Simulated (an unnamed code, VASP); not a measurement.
**BiSb (h-BN type (invented)): VASP beside the unnamed code**

Aim: how closely do two programs agree when they are given the same cell, functional and k mesh? The cell is generated by rule, not measured, and may not be a known phase. The two relaxations start from unlike cells of this crystal (the structure described is the unnamed code's start), so only their ends are compared.

Method: plane waves, with VASP 6.6.1 beside it; PBEsol, in the unnamed code.

## 1. Starting point

Symmetry: P6_3/mmc, No. 194, hexagonal system. The conventional cell has a = 4.772 Å, b = 4.772 Å, c = 8.700 Å, α = 90.00°, β = 90.00°, γ = 120.00°. Sb has 3 Bi at 2.75 to 2.76 Å nearest. Nearest to Bi lie 3 Sb at 2.75 to 2.76 Å. Farther neighbours are not listed.

## 2. The unnamed code: relaxation of cell and atoms, PBEsol

The unnamed code runs on its default PAW (the set named soft_2) files.

The relaxed volume is the usual yardstick between codes: in a stiff, nearly cubic crystal its relative difference is about their pressure difference at one cell divided by the bulk modulus.

Input file input.yaml:

```yaml
crystal:
  lattice:
    - [4.7718, 0.0, 0.0]
    - [-2.3859, 4.1325, 0.0]
    - [0.0, 0.0, 8.7]
  atoms:
    - { symbol: Sb, position: [0.333333, 0.666667, 0.25] }
    - { symbol: Sb, position: [0.666667, 0.333333, 0.75] }
    - { symbol: Bi, position: [0.666667, 0.333333, 0.25] }
    - { symbol: Bi, position: [0.333333, 0.666667, 0.75] }
kpoints:
  mp_grid: { grid: [12, 12, 6] }
hamiltonian:
  xc: pbesol
scf:
  occupations: { method: gaussian, width: 0.1 }
output:
  forces: true
  stress: true
  eigenvalues: true
relax:
  adjacent_minimum: "off"
  f_tol: 0.005
  max_steps: 80
  cell: { stress_tol: 0.05 }
```

The run is started by

```console
> dft run input.yaml --threads 2 --pin off --max-ram 5120MiB --backend cpu --events-out ev --progress --plain --runs-dir out
```

Numbers of over 12 decimals in the logs are rounded to 6 here.

The program printed:

```text
Warning: the atoms were moved onto the symmetric positions of the space group found under crystal.symmetry.tolerance 1.0e-5 (fractional; no operation is sought that the atoms, as they stand in a round, miss by more than twice it, and no atom is moved by as much as it), and the run uses the moved positions. Before a round's move an operation carried an atom to 4.77e-6 Å from where it should land, the largest such dist [...]
Engine: dft, aarch64-unknown-linux-gnu
Pseudopotentials: kind: paw
Pseudopotential: Sb, paw, valence charge 15, recommended cutoff 420 eV (normal), Sb.paw
Pseudopotential: Bi, paw, valence charge 15, recommended cutoff 420 eV (normal), Bi.paw
Functional definition: PBEsol
  exchange = pbesol_x
  correlation = pbesol_c
Crystal: 4 atoms, lattice volume = 171.559 Å³
Basis set: ecut = 420 eV, 3323 PW (Γ), exchange–correlation on 64×64×120 points (8 copies of the dense FFT grid, shifted against one another)
Bands: 36, of which v1, the nominal top of the filled ones, is band 30 counted from 1 (29 counted from 0)
Symmetry: 24 space group operations
Space group: P63/mmc (ITA 194), of the structure as read, at distance tolerance 5.6e-5 Å
k-points: 76 of 864
Non-local potential: Sb, projectors of the file, l = 0: 2, l = 1: 2, l = 2: 2, l = 3: 2
Non-local potential: Bi, projectors of the file, l = 0: 2, l = 1: 2, l = 2: 2, l = 3: 2
PAW form: soft (Blöchl's): semilocal exchange-correlation on the pseudo side does not see the compensation charge
PAW frozen core: Sb, regenerated for the run's functional, and the local potential with it (the file was generated under x = pbe(κ = 0.804, μ = 0.219515), c = pbe(β = 0.066725))
PAW frozen core: Bi, regenerated for the run's functional, and the local potential with it (the file was generated under x = pbe(κ = 0.804, μ = 0.219515), c = pbe(β = 0.066725))
PAW one-centre angular grid: Sb, 590 points (default); XC on 64 Gauss nodes
PAW one-centre angular grid: Bi, 590 points (default); XC on 64 Gauss nodes
Initial density: superposition of atomic densities (neutral atoms: chi_scale 0, normalization atom), corrected by the library's trained network
Initial wavefunctions: pseudopotential atomic-orbital guess
[...]
preconditioner: auto → LDOS  [metal: Δε(μ)=0.015 eV  Ē_g=7.785 eV  σ=0.100 eV  W_gap=0.08  n_scr=22 (ndim 8)  ℏωp=13.3 eV  f_vac=0.137  D(μ)=2.49/eV (n_scr^D=20)  β→1.0]
SCF iter   2: F=—  HF=-37299.463071 eV  |F-HF|=—  |Δ(HF+E_count)|=   1.04e-2  Δρ=5.51e-5  dr2=1.27e-5  ethr=9.68e-8  ⟨swp⟩=3.8  Hψ=5516  notcnv=0
SCF iter   3: F=—  HF=-37299.463049 eV  |F-HF|=—  |Δ(HF+E_count)|=   2.20e-5  Δρ=2.93e-5  dr2=2.28e-6  ethr=2.12e-8  ⟨swp⟩=2.4  Hψ=4609  notcnv=0
SCF iter   4: F=—  HF=-37299.463072 eV  |F-HF|=—  |Δ(HF+E_count)|=   2.30e-5  Δρ=1.43e-5  dr2=5.62e-7  ethr=3.81e-9  ⟨swp⟩=3.0  Hψ=4733  notcnv=0
SCF iter   5: F=—  HF=-37299.463072 eV  |F-HF|=—  |Δ(HF+E_count)|=   9.17e-8  Δρ=1.78e-6  dr2=7.03e-9  ethr=9.37e-10  ⟨swp⟩=2.0  Hψ=4277  notcnv=0
SCF iter   6: F=—  HF=-37299.463072 eV  |F-HF|=—  |Δ(HF+E_count)|=   8.37e-9  Δρ=5.38e-7  dr2=4.93e-10  ethr=1.17e-11  ⟨swp⟩=2.6  Hψ=5546  notcnv=0
SCF iter   7: F=-37299.463072 eV  HF=-37299.463072 eV  |F-HF|=4.37e-11  |Δ(HF+E_count)|=  1.02e-10  Δρ=1.19e-7  dr2=2.88e-11  ethr=1.00e-12  ⟨swp⟩=4.0  Hψ=12535  notcnv=0
SCF 11 converged in 7 iterations: F = -37299.463072 eV  dr2 = 2.88e-11
relax step  11: F+E_penalty+E_count = -37299.46307180 eV  Δ(F+E_penalty+E_count) = -4.982e-3 eV  max|allowed force component| = 4.533e-16 eV/Å  Δτ_max = 0.0000 Å  P = +0.083 GPa  Ω = 155.287 Å³  stress off target by 1.36e-1 GPa  SCF on the basis re-selected at this cell (its energy is not comparable with the rows above)  (7 SCF iters)
[...]
relax step  12: F+E_penalty+E_count = -37299.46319128 eV  Δ(F+E_penalty+E_count) = -1.195e-4 eV  max|allowed force component| = 9.067e-16 eV/Å  Δτ_max = 0.0000 Å  P = +0.008 GPa  Ω = 155.556 Å³  energy of the carried Pulay correction = -4.152e-5 eV  (3 SCF iters, dr2 threshold 4.65e-8 eV, accepted)
[...]
relax step  13: F+E_penalty+E_count = -37299.46323351 eV  Δ(F+E_penalty+E_count) = -4.223e-5 eV  max|allowed force component| = 1.129e-15 eV/Å  Δτ_max = 0.0000 Å  P = +0.008 GPa  Ω = 155.556 Å³  stress off target by 1.83e-2 GPa  SCF on the basis re-selected at this cell (its energy is not comparable with the rows above)  (6 SCF iters)
basis re-selected at this cell: Δ(F+E_penalty+E_count) = -4.223e-5 eV, ΔP = -0.000 GPa vs the last step (what re-selecting the basis moved, of the pressure what is left beyond the Pulay correction that the steps carried, after the strain that the cell walked since its last selection, with what the two solves' SCF thresholds leave and, on support functions, any second-order correction that the steps lacked; it is no m [...]
SCF converged after 6 iterations
Free energy (F): -37299.463234 eV
Harris-Foulkes:  -37299.463234 eV  (|F-HF|=4.37e-11)
Internal energy: -37299.450531 eV  (E = F + TS)
E sigma→0 (E₀):  -37299.456882 eV
Entropy (-TS):   -0.012703 eV (-3.176 meV/atom)
Fermi energy:    7.696937 eV
--- Per-component energies (eV) ---
  E_band       = -690.050538
  E_kinetic    = 1019.513522
  E_local      = -7337.820613  (includes V_loc(G=0)·N_el)
  E_nonlocal   = 1851.522180
  E_hartree    = 2909.405024
  E_xc         = -574.874204
  E_vxc        = -480.548346  (∫ρ·V_xc dr)
  E_paw        = -30017.490144  (= ΣΔE_a)
  E_vpaw       = -1561.526414  (= ΣTr[D̂ρ^β])
  E_aug_tail   = -0.000922  (compensation charges beyond the density's cutoff)
  E_ewald      = -5150.548593
  E_core_change = 0.843218  (= ΣΔE_core)
  E_smearing   = -0.012703  (= −TS)
  E_closure    = 0.000000  (closes the sum)
  Σ components = -37299.463234   (vs F -37299.463234, Δ=0.00e0)
--- Forces (eV/Å), atoms counted from 1 ---
  atom   1  Sb    -0.00000000     0.00000000     0.00000000
  atom   2  Sb    -0.00000000    -0.00000000    -0.00000000
  atom   3  Bi     0.00000000    -0.00000000    -0.00000000
  atom   4  Bi     0.00000000     0.00000000     0.00000000
  max |Σ_I F_I| component: 7.40e-17 eV/Å
--- Stress (GPa, compression-positive) ---
        0.002640       0.000000      -0.000000
        0.000000       0.002640      -0.000000
       -0.000000      -0.000000       0.018331
  P = ⅓ Tr σ = 0.0079 GPa (0.079 kbar)
--- Band table (eV; the first three rows and the last of 76) ---
  k-point 0: bands = [... 26 lower, 4.1830, 5.9799, 5.9839, 5.9839, 7.7543, 7.7543, 9.8981, 9.8981, ... 2 higher]
  k-point 1: bands = [... 26 lower, 4.2730, 5.8115, 5.8115, 6.4993, 7.8491, 7.8491, 9.6519, 9.6519, ... 2 higher]
  k-point 2: bands = [... 26 lower, 4.5332, 5.3997, 5.3997, 7.6006, 7.9574, 8.1281, 8.1281, 9.1197, ... 2 higher]
  k-point 75: bands = [... 26 lower, 7.1595, 7.1595, 7.3132, 7.3132, 7.7493, 7.7493, 8.2291, 8.2291, ... 2 higher]
--- Relaxed structure (11 steps of the walk, 11 accepted, 2 SCFs on fresh bases) ---
  F+E_penalty+E_count = -37299.46323351 eV   max|allowed force component| = 1.129e-15 eV/Å   (the final SCF, on the basis selected at the relaxed cell)
  cell:  # Å, volume = 155.5563 Å³
    - [5.300133, 0, 0.0]
    - [-2.650067, 4.590050, 0.0]
    - [0.0, 0.0, 6.394159]
  atoms:
    - { symbol: Sb, position: [0.333333, 0.666667, 0.25] }
    - { symbol: Sb, position: [0.666667, 0.333333, 0.75] }
    - { symbol: Bi, position: [0.666667, 0.333333, 0.25] }
    - { symbol: Bi, position: [0.333333, 0.666667, 0.75] }
```

It took 2.2 min on 2 threads of Arm Neoverse V2, shared host.

Reading the cycles: dr2 is the Hartree energy of the density residual (eV), the measure of convergence; HF is the Harris–Foulkes estimate of the energy, which meets the free energy F at convergence.

## 3. VASP: relaxation of cell and atoms, PBEsol

Its own start cell and the same functional, mesh and smearing now go to VASP, with its own data sets.

Lines of VASP's logs that name or quote its potential files are left out.

Input file INCAR:

```
SYSTEM = BiSb
PREC = Accurate
ENCUT = 500
EDIFF = 1E-07
NELM = 120
ISMEAR = 0
SIGMA = 0.1
LREAL = .FALSE.
ALGO = Normal
GGA = PS
NBANDS = 26
LORBIT = 11
LWAVE = .FALSE.
LCHARG = .FALSE.
ISIF = 3
IBRION = 2
NSW = 80
EDIFFG = -0.005
LASPH = .TRUE.
GGA_COMPAT = .FALSE.
NELMIN = 4
KPAR = 2
```

Input file POSCAR:

```
BiSb
1.0
    5.2993342369      0.0000000000      0.0000000000
   -2.6496671185      4.5893580433      0.0000000000
    0.0000000000      0.0000000000      6.3969341019
Sb Bi
2 2
Direct
    0.3333333334      0.6666666668      0.2500000000
    0.6666666668      0.3333333334      0.7500000000
    0.6666666668      0.3333333334      0.2500000000
    0.3333333334      0.6666666668      0.7500000000
```

Input file KPOINTS:

```
Automatic mesh
0
Gamma
12 12 6
0 0 0
```

PAW data sets: Sb and Bi_d (PBE family, release 64).

The run is started by

```console
> mpirun -np 2 vasp_std
```

The program printed:

```text
[banner, memory and clock lines left out]
running    2 mpi-ranks, on    1 nodes
 distrk:  each k-point on    1 cores,    2 groups
 distr:  one band on    1 cores,    1 groups

 POSCAR found type information on POSCAR SbBi
 POSCAR found :  2 types and       4 ions
|                                                                             |
|               ----> ADVICE to this user running VASP <----                  |
|                                                                             |
|     You enforced a specific xc type in the INCAR file but a different       |
|     [... a line on the potential file left out ...]
|     I HOPE YOU KNOW WHAT YOU ARE DOING!                                     |
|                                                                             |

 LDA part: xc-table for (Slater+PW92), standard interpolation
 POSCAR, INCAR and KPOINTS ok, starting setup
 FFT: planning ... GRIDC
 FFT: planning ... GRID_SOFT
 FFT: planning ... GRID
 WAVECAR not read
 entering main loop
       N       E                     dE             d eps       ncg     rms          rms(c)
DAV:   1     0.368761517461E+03    0.36876E+03   -0.18506E+04  4024   0.145E+03
DAV:   2     0.166547544249E+02   -0.35211E+03   -0.34719E+03  4412   0.380E+02
DAV:   3    -0.159419955641E+02   -0.32597E+02   -0.32113E+02  4846   0.137E+02
DAV:   4    -0.170977359802E+02   -0.11557E+01   -0.11517E+01  4762   0.286E+01
DAV:   5    -0.171442085758E+02   -0.46473E-01   -0.46467E-01  5416   0.531E+00    0.281E+00
DAV:   6    -0.170390361649E+02    0.10517E+00   -0.31513E-01  4754   0.270E+00    0.154E+00
DAV:   7    -0.170233885752E+02    0.15648E-01   -0.50263E-02  4976   0.108E+00    0.802E-01
DAV:   8    -0.170207517685E+02    0.26368E-02   -0.13287E-02  4674   0.561E-01    0.941E-02
DAV:   9    -0.170208560015E+02   -0.10423E-03   -0.11453E-03  4484   0.172E-01    0.469E-02
DAV:  10    -0.170211898459E+02   -0.33384E-03   -0.50338E-04  4148   0.103E-01    0.194E-02
DAV:  11    -0.170211951680E+02   -0.53221E-05   -0.22146E-05  5138   0.242E-02    0.104E-02
DAV:  12    -0.170212054018E+02   -0.10234E-04   -0.21718E-05  4126   0.191E-02    0.120E-03
DAV:  13    -0.170212055332E+02   -0.13140E-06   -0.41395E-07  4446   0.441E-03    0.607E-04
DAV:  14    -0.170212057601E+02   -0.22683E-06   -0.13587E-07  3088   0.189E-03    0.192E-04
DAV:  15    -0.170212058012E+02   -0.41178E-07   -0.12632E-08  2282   0.995E-04
   1 F= -.17021206E+02 E0= -.17014866E+02  d E =-.170212E+02
 curvature:   0.00 expect dE= 0.000E+00 dE for cont linesearch  0.000E+00
 trial: gam= 0.00000 g(F)=  0.146E-45 g(S)=  0.136E-04 ort = 0.000E+00 (trialstep = 0.100E+01)
 search vector abs. value=  0.136E-04
 bond charge predicted
       N       E                     dE             d eps       ncg     rms          rms(c)
DAV:   1    -0.170212851699E+02   -0.79410E-04   -0.24933E-03  4208   0.430E-01    0.387E-02
DAV:   2    -0.170212321826E+02    0.52987E-04   -0.99613E-05  4242   0.111E-01    0.214E-02
DAV:   3    -0.170212110226E+02    0.21160E-04   -0.69076E-05  4732   0.891E-02    0.446E-03
DAV:   4    -0.170212120526E+02   -0.10300E-05   -0.83763E-06  4488   0.304E-02    0.182E-03
DAV:   5    -0.170212122067E+02   -0.15409E-06   -0.70948E-07  5066   0.713E-03    0.803E-04
DAV:   6    -0.170212121910E+02    0.15711E-07   -0.71624E-08  2228   0.346E-03
   2 F= -.17021212E+02 E0= -.17014833E+02  d E =-.638975E-05
 trial-energy change:   -0.000006  1 .order   -0.000006   -0.000014    0.000001
 step:   0.9073(harm=  0.9073)  dis= 0.00000  next Energy=   -17.021212 (dE=-0.616E-05)
 reached required accuracy - stopping structural energy minimisation
```

OUTCAR, selected parts (step 3):

```text
ion  position               nearest neighbor table
   1  0.333  0.667  0.250-   3 3.06   3 3.06   3 3.06   4 3.20   4 3.20
   2  0.667  0.333  0.750-   4 3.06   4 3.06   4 3.06   3 3.20   3 3.20
   3  0.667  0.333  0.250-   1 3.06   1 3.06   1 3.06   2 3.20   2 3.20
   4  0.333  0.667  0.750-   2 3.06   2 3.06   2 3.06   1 3.20   1 3.20

  LATTYP: Found a hexagonal cell.
 ALAT       =     5.2993342369
 C/A-ratio  =     1.2071203317

 Subroutine GETGRP returns: Found 24 space group operations
 (whereof 12 operations were pure point group operations)

The static configuration has the point symmetry D_3d.
 The point group associated with its full space group is D_6h.

 Found     76 irreducible k-points:

   k-points           NKPTS =     76   k-points in BZ     NKDIM =     76   number of bands    NBANDS=     26

   dimension x,y,z NGX =    40 NGY =   40 NGZ =   48
   dimension x,y,z NGXF=    80 NGYF=   80 NGZF=   96

   ENCUT  =  500.0 eV  36.75 Ry    6.06 a.u.   9.66  9.66 11.66*2*pi/ulx,y,z

   NELECT =      40.0000    total number of electrons

 k-points in reciprocal lattice and weights: Automatic mesh
   0.00000000  0.00000000  0.00000000       0.001
   0.08333333  0.00000000  0.00000000       0.007
   0.16666667 -0.00000000  0.00000000       0.007
   0.25000000 -0.00000000  0.00000000       0.007
   0.33333333  0.00000000  0.00000000       0.007
   0.41666667  0.00000000  0.00000000       0.007
   0.50000000 -0.00000000  0.00000000       0.003
   0.08333333  0.08333333  0.00000000       0.007
   0.16666667  0.08333333  0.00000000       0.014
[...]
0.33333333  0.25000000  0.50000000       0.014
   0.33333333  0.33333333  0.50000000       0.002

 average (electrostatic) potential at core
       1 -87.4902       2 -87.4902       3-105.8779       4-105.8779

 E-fermi :   5.0811

 k-point     1 :       0.0000    0.0000    0.0000
  band No.  band energies     occupation
    ...
     16       1.5634      2.00000
     17       1.5634      2.00000
     18       3.3648      2.00000
     19       3.3669      2.00000
     20       3.3669      2.00000
     21       5.1368      0.43088
     22       5.1368      0.43088
     23       7.2819      0.00000
     24       7.2819      0.00000
     25       8.1885      0.00000
    ...

 k-point     2 :       0.0833    0.0000    0.0000
  band No.  band energies     occupation
    ...
     17       1.6704      2.00000
     18       3.2784      2.00000
     19       3.3067      2.00000
     20       3.4948      2.00000
     21       5.1012      0.77612
     22       5.2864      0.00370
     23       7.2742      0.00000
     24       7.4237      0.00000
     25       8.2242      0.00000
     26       8.6426      0.00000

 k-point     3 :       0.1667   -0.0000    0.0000
  band No.  band energies     occupation
    ...
     17       1.9178      2.00000
     18       3.0411      2.00000
     19       3.1565      2.00000
     20       3.7976      2.00000
     21       5.0965      0.82811
     22       5.6953      0.00000
     23       7.3109      0.00000
     24       7.8135      0.00000
     25       8.3304      0.00000
     26       9.2737      0.00000

  Total       -0.0006431     -0.0006431      0.0033111      0.0000000     -0.0000000      0.0000000
  in kB       -0.0066245     -0.0066245      0.0341078      0.0000000     -0.0000000      0.0000000
  external PRESSURE =       0.0069529 kB  Pullay stress =       0.0000000 kB

  energy-cutoff  :      500.00
  volume of cell :      155.53
      direct lattice vectors                 reciprocal lattice vectors
     5.299657945 -0.000000000  0.000000000     0.188691423  0.108941045  0.000000000
    -2.649828973  4.589638383 -0.000000000     0.000000000  0.217882089  0.000000000
     0.000000000 -0.000000000  6.394404035     0.000000000  0.000000000  0.156386740

 POSITION                                       TOTAL-FORCE (eV/Angst)
 -----------------------------------------------------------------------------------
     -0.00000      3.05976      1.59860         0.000000      0.000000      0.000000
      2.64983      1.52988      4.79580         0.000000     -0.000000     -0.000000
      2.64983      1.52988      1.59860         0.000000     -0.000000      0.000000
     -0.00000      3.05976      4.79580        -0.000000      0.000000     -0.000000
 -----------------------------------------------------------------------------------
    total drift:                               -0.000000     -0.000000     -0.000000

  FREE ENERGIE OF THE ION-ELECTRON SYSTEM (eV)
  ---------------------------------------------------
  free  energy   TOTEN  =       -17.0212121910 eV

  energy  without entropy=      -17.0084535695  energy(sigma->0) =      -17.01483288

 reached required accuracy - stopping structural energy minimisation

 total charge
# of ion       s       p       d       tot
------------------------------------------
    1        1.210   1.175   0.022   2.407
    2        1.210   1.175   0.022   2.407
    3        1.552   1.292   9.920  12.764
    4        1.552   1.292   9.920  12.764
--------------------------------------------------
tot          5.523   4.934  19.885  30.342

[... 3 further parts left out ...]
```

CONTCAR:

```
BiSb
   1.00000000000000
     5.2996579449637045   -0.0000000000000035    0.0000000000000000
    -2.6498289725318585    4.5896383827012652   -0.0000000000000000
     0.0000000000000000   -0.0000000000000000    6.3944040354158949
  Sb              Bi
     2     2
Direct
     0.3333333333999988    0.6666666667999976    0.2500000000000000
     0.6666666667999976    0.3333333333999988    0.7500000000000000
     0.6666666667999976    0.3333333333999988    0.2500000000000000
     0.3333333333999988    0.6666666667999976    0.7500000000000000
```

## 4. Comparison

Known differences besides the potentials themselves: the data sets hold 60 valence electrons in the unnamed code (on its default PAW (the set named soft_2) files) and 40 in VASP; the cutoff is 420 eV in the unnamed code and 500 eV in VASP; the unnamed code makes its cores anew for this functional, VASP keeps those of its PBE data sets; the unnamed code adds a Pulay correction to the stress that steers its cell, VASP none. Total energies have different zeros and are not compared.

Both answers:

```tsv
quantity	unnamed code	VASP	difference
volume (Å³)	155.56	155.53	+0.01 %
edge a after relaxation, in the typed setting (Å)	5.300	5.300	+0.01 %
edge c after relaxation, in the typed setting (Å)	6.394	6.394	+0.00 %
```

## 5. Summary of results

| Quantity | Value |
| --- | --- |
| difference in volume (relaxation of cell and atoms, PBEsol) | 0.014 % |

The difference in volume is 0.014 % (relaxation of cell and atoms, PBEsol), within the 1.2 % picked in this series as the mark of a large difference, as far as the stopping tolerances let one tell. The data sets hold unlike numbers of valence electrons (60 in the unnamed code and 40 in VASP), so part of the differences may come from the potentials. Such differences can come from data sets, numerical settings and the points named under the comparisons, not from the functional's error against experiment.

[Lines on the potential files, build, host, timing and source positions are cut from VASP's logs without a mark.]

[Logs are printed without paths, hosts, clocks, repeated set-up lines and the standing remarks that a program may print on its own settings, such as how far it seeks lower states.]

[Hosts, paths, dates, database ids (printed as entryN), source tags and the programs' standing remarks are cut or masked in the printed files.]

[VASP runs that did not converge can be left out without a line of their own.]
